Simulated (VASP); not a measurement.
Level of theory: HSE06 screened hybrid, VASP's PBE PAW potentials (set 64) (plane waves; VASP).

The input files of a VASP run:

POSCAR:
```
B31N31Si
1
    7.2488848259     0.0000000000     0.0000000000
    0.0000000000     7.2488848259     0.0000000000
    0.0000000000     0.0000000000     7.2488848259
B N Si
31 31 1
Direct
  0.4994087850   0.9993323290   0.0015118606
  0.7467260002   0.2528928236   0.0044808893
  0.7467825782   0.0017192780   0.2519556387
  0.9999301048   0.9996317350   0.0022692315
  0.2457583796   0.2499015069   0.9995191549
  0.5003955296   0.4991774851   0.9994795109
  0.7496689595   0.7538243707   0.9995237734
  0.2463037549   0.9975398232   0.2486198652
  0.4854289680   0.2489387328   0.2465420560
  0.7506096653   0.5141300633   0.2465981243
  0.5008677620   0.9971758599   0.5013154642
  0.7516072962   0.2479435523   0.5154564773
  0.7497065144   0.9978695675   0.7525132644
  0.0002428309   0.5001814119   0.0015463960
  0.2487230014   0.7508564264   0.9992815687
  0.9978620427   0.2527900817   0.2519883491
  0.2459929111   0.4999901822   0.2457428830
  0.4995942993   0.7535897816   0.2457632315
  0.0009345423   0.9986261187   0.5030443771
  0.2464292223   0.2470323483   0.5027290682
  0.7525455756   0.7531533109   0.5027195975
  0.2489872918   0.9967451591   0.7495096266
  0.4993941994   0.2470450635   0.7532279089
  0.7525477352   0.5001809722   0.7532238452
  0.0020170633   0.7532646950   0.2486236420
  0.0024390697   0.4987007061   0.5013099875
  0.2515829937   0.7480231807   0.4994589717
  0.0017230180   0.2498749205   0.7525099365
  0.2517466704   0.4971171968   0.7471508662
  0.5024675822   0.7478521300   0.7471619004
  0.0028137435   0.7506099707   0.7494987147
  0.6220464241   0.1285541680   0.1293647396
  0.8709938702   0.3775105112   0.1293761569
  0.8712793195   0.1283004660   0.3782676026
  0.1222996978   0.1256494243   0.1262782273
  0.3693465669   0.3751566485   0.1207930366
  0.6243905021   0.6302302955   0.1208275059
  0.8739152514   0.8772936034   0.1262796549
  0.3706004870   0.1206562468   0.3756199000
  0.8789240016   0.6289706639   0.3756493710
  0.6247368038   0.1209045813   0.6305018162
  0.8786689275   0.3748569303   0.6304878451
  0.8741436269   0.1254388585   0.8781225282
  0.1233578604   0.6260953618   0.1233413671
  0.3734944441   0.8762310829   0.1233256811
  0.1243563784   0.3747772360   0.3756869127
  0.3738036198   0.6257467531   0.3645709807
  0.6247979594   0.8752252875   0.3756837425
  0.1235905242   0.1226886211   0.6267688104
  0.3739770925   0.3643632610   0.6271710271
  0.6352012629   0.6256136199   0.6271835383
  0.8768805149   0.8759893478   0.6267871584
  0.3736156648   0.1225579302   0.8769125611
  0.6246682780   0.3749517378   0.8765046453
  0.8770073102   0.6259597914   0.8769135963
  0.1244799571   0.8750958730   0.3752750264
  0.1273063606   0.6237149520   0.6243348226
  0.3758664439   0.8722641341   0.6243108558
  0.1241270465   0.3745529362   0.8752401764
  0.3757144317   0.6238856658   0.8730147973
  0.6250261138   0.8754427564   0.8752443666
  0.1249129536   0.8746774009   0.8752108686
  0.5451732141   0.4544150696   0.4559684990
```

KPOINTS:
```
Automatic
0
Gamma
  1 1 1
```

INCAR:
```
NUPDOWN = 3
LHFCALC = T
NELECT = 253.0
ISMEAR = 0
SYSTEM = B31N31Si
PREC = Normal
LWAVE = F
ISYM = 0
LORBIT = 10
NELM = 50   # most electronic steps
NELMIN = 4
SIGMA = 0.05   # width (eV)
LREAL = Auto   # projection in real space or not
AEXX = 0.25
ISPIN = 2   # spin-polarised
EDIFF = 1E-5
LCHARG = F
LASPH = T   # aspherical one-centre terms
ISIF = 0
PRECFOCK = Fast
ENCUT = 400   # plane-wave cut-off (eV)
HFSCREEN = 0.2   # 1/Angstrom
GGA = PE   # PBE
MAGMOM = 63*0.0476
ALGO = Normal
```

POTCAR, in this order: B N Si (PBE.64 set). Program: vasp_gam. Read from the step before: WAVECAR.

The run wrote:

### OSZICAR
```
       N       E                     dE             d eps       ncg     rms          rms(c)
DAV:   1    -0.618871255751E+03   -0.61887E+03   -0.77727E+00   640   0.829E+00    0.358E+00
DAV:   2    -0.618908075660E+03   -0.36820E-01   -0.12832E-01   720   0.871E-01    0.253E+00
DAV:   3    -0.618889198335E+03    0.18877E-01   -0.12070E-02   744   0.294E-01    0.147E+00
DAV:   4    -0.618884119468E+03    0.50789E-02   -0.65361E-03   736   0.194E-01    0.833E-01
DAV:   5    -0.618882852899E+03    0.12666E-02   -0.12514E-03   736   0.901E-02    0.469E-01
DAV:   6    -0.618882436121E+03    0.41678E-03   -0.28073E-04   744   0.483E-02    0.260E-01
DAV:   7    -0.618882314492E+03    0.12163E-03   -0.90104E-05   704   0.283E-02    0.143E-01
DAV:   8    -0.618882279538E+03    0.34953E-04   -0.19232E-05   448   0.142E-02    0.814E-02
DAV:   9    -0.618882269169E+03    0.10369E-04   -0.70638E-06   432   0.895E-03    0.451E-02
DAV:  10    -0.618882266424E+03    0.27458E-05   -0.17648E-06   408   0.423E-03
   1 F= -.61888227E+03 E0= -.61888227E+03  d E =-.905097E-14  mag=     3.0000
```

OUTCAR:
```
------------------------ aborting loop because EDIFF is reached ----------------------------------------
  volume of cell :      380.90
      direct lattice vectors                 reciprocal lattice vectors
     7.248884826  0.000000000  0.000000000     0.137952254  0.000000000  0.000000000
     0.000000000  7.248884826  0.000000000     0.000000000  0.137952254  0.000000000
     0.000000000  0.000000000  7.248884826     0.000000000  0.000000000  0.137952254
  FREE ENERGIE OF THE ION-ELECTRON SYSTEM (eV)
  ---------------------------------------------------
  free  energy   TOTEN  =      -618.8822664237 eV

  energy  without entropy=     -618.8822664237  energy(sigma->0) =     -618.88226642

  exchange ACFDT corr.  =         0.00000000  see jH, gK, PRB 81, 115126

 total charge

# of ion       s       p       d       tot
------------------------------------------
    1        0.675   1.346   0.000   2.022
    2        0.673   1.342   0.000   2.015
    3        0.673   1.341   0.000   2.014
    4        0.676   1.353   0.000   2.029
    5        0.680   1.365   0.000   2.044
    6        0.673   1.341   0.000   2.014
    7        0.680   1.365   0.000   2.044
    8        0.679   1.361   0.000   2.040
    9        0.679   1.318   0.000   1.997
   10        0.679   1.318   0.000   1.997
   11        0.673   1.342   0.000   2.015
   12        0.681   1.323   0.000   2.005
   13        0.680   1.366   0.000   2.046
   14        0.675   1.346   0.000   2.021
   15        0.674   1.346   0.000   2.020
   16        0.673   1.341   0.000   2.014
   17        0.678   1.361   0.000   2.039
   18        0.678   1.361   0.000   2.039
   19        0.676   1.349   0.000   2.025
   20        0.678   1.359   0.000   2.036
   21        0.678   1.359   0.000   2.036
   22        0.674   1.346   0.000   2.019
   23        0.678   1.363   0.000   2.041
   24        0.678   1.363   0.000   2.041
   25        0.679   1.361   0.000   2.040
   26        0.673   1.342   0.000   2.016
   27        0.669   1.327   0.000   1.996
   28        0.680   1.366   0.000   2.046
   29        0.669   1.329   0.000   1.999
   30        0.670   1.329   0.000   1.999
   31        0.674   1.346   0.000   2.019
   32        1.229   2.702   0.000   3.930
   33        1.229   2.702   0.000   3.930
   34        1.238   2.680   0.000   3.917
   35        1.229   2.721   0.000   3.950
   36        1.234   2.725   0.000   3.959
   37        1.234   2.725   0.000   3.959
   38        1.229   2.721   0.000   3.950
   39        1.242   2.698   0.000   3.940
   40        1.242   2.698   0.000   3.940
   41        1.233   2.723   0.000   3.956
   42        1.233   2.723   0.000   3.956
   43        1.237   2.700   0.000   3.937
   44        1.231   2.734   0.000   3.966
   45        1.231   2.734   0.000   3.966
   46        1.227   2.723   0.000   3.950
   47        1.240   2.692   0.000   3.933
   48        1.227   2.723   0.000   3.950
   49        1.231   2.734   0.000   3.965
   50        1.234   2.713   0.000   3.946
   51        1.234   2.713   0.000   3.946
   52        1.231   2.734   0.000   3.965
   53        1.239   2.713   0.000   3.952
   54        1.227   2.724   0.000   3.952
   55        1.239   2.713   0.000   3.952
   56        1.233   2.720   0.000   3.953
   57        1.229   2.722   0.000   3.952
   58        1.229   2.722   0.000   3.952
   59        1.232   2.722   0.000   3.954
   60        1.238   2.702   0.000   3.940
   61        1.232   2.722   0.000   3.954
   62        1.230   2.730   0.000   3.960
   63        0.700   0.953   0.000   1.654
--------------------------------------------------
tot         59.880 126.936   0.000 186.816

 magnetization (x)

# of ion       s       p       d       tot
------------------------------------------
    1        0.001   0.010   0.000   0.011
    2        0.000   0.008   0.000   0.008
    3        0.000   0.008   0.000   0.008
    4        0.000   0.007   0.000   0.007
    5        0.002   0.017   0.000   0.019
    6        0.000   0.006   0.000   0.006
    7        0.002   0.017   0.000   0.019
    8        0.002   0.016   0.000   0.018
    9        0.037   0.187   0.000   0.224
   10        0.037   0.187   0.000   0.224
   11       -0.000   0.006   0.000   0.006
   12        0.038   0.190   0.000   0.228
   13        0.002   0.016   0.000   0.017
   14        0.001   0.010   0.000   0.011
   15        0.000   0.008   0.000   0.009
   16        0.000   0.008   0.000   0.008
   17        0.001   0.006   0.000   0.007
   18        0.001   0.006   0.000   0.007
   19        0.001   0.012   0.000   0.014
   20        0.001   0.007   0.000   0.008
   21        0.001   0.007   0.000   0.008
   22        0.000   0.008   0.000   0.008
...
```
(Selected blocks of OUTCAR.)

OUTCAR:
```
 val. band max:       11.4429336921   @ k =   0.0000   0.0000   0.0000

 cond. band min:      11.2290736203   @ k =   0.0000   0.0000   0.0000


 Fermi energy:        11.7078629187

 spin component 1

 k-point     1 :       0.0000    0.0000    0.0000
  band No.  band energies     occupation
      1     -15.5028      1.00000
      2     -13.5528      1.00000
      3     -13.5248      1.00000
      4     -13.4696      1.00000
      5     -13.4610      1.00000
      6     -13.2649      1.00000
      7     -13.1363      1.00000
      8     -11.8173      1.00000
      9     -11.7550      1.00000
     10     -11.7407      1.00000
     11     -11.7052      1.00000
     12     -11.6858      1.00000
     13     -11.6845      1.00000
     14     -11.6031      1.00000
     15     -11.5934      1.00000
     16     -11.5475      1.00000
     17     -11.4580      1.00000
     18     -11.3710      1.00000
     19     -11.3192      1.00000
     20     -11.1046      1.00000
     21     -11.0609      1.00000
     22     -10.8790      1.00000
     23     -10.2585      1.00000
     24      -9.6279      1.00000
     25      -9.5578      1.00000
     26      -9.4647      1.00000
     27      -9.3752      1.00000
     28      -9.3231      1.00000
     29      -9.2444      1.00000
     30      -9.1863      1.00000
     31      -9.1302      1.00000
     32      -5.1859      1.00000
     33      -5.0401      1.00000
     34      -5.0004      1.00000
     35      -4.9846      1.00000
     36      -3.7689      1.00000
     37      -3.2123      1.00000
     38      -3.2075      1.00000
     39      -3.1212      1.00000
     40      -1.9716      1.00000
     41      -1.9479      1.00000
     42      -1.9181      1.00000
     43      -1.8981      1.00000
     44      -1.8525      1.00000
     45      -1.7995      1.00000
     46      -1.7974      1.00000
     47      -1.7904      1.00000
     48      -1.7664      1.00000
     49      -1.7331      1.00000
...
```

The cell is charged, with a uniform compensating background. The supercell is sampled at Γ alone, which is coarse: total energies, pressure and levels can be off, energies of defects by several tenths of an eV.

The cell is a supercell with a defect, built from BN (zinc blende): Si_B-vac_N, charge -1. NUPDOWN = 3 holds it in a high-spin state with three unpaired electrons, which needn't be the ground state: the lowest empty spin-down level (11.23 eV) lies below the highest filled spin-up level (11.44 eV), so the printed band edges overlap and give no band gap. The cell's shape comes from a PBE relaxation.
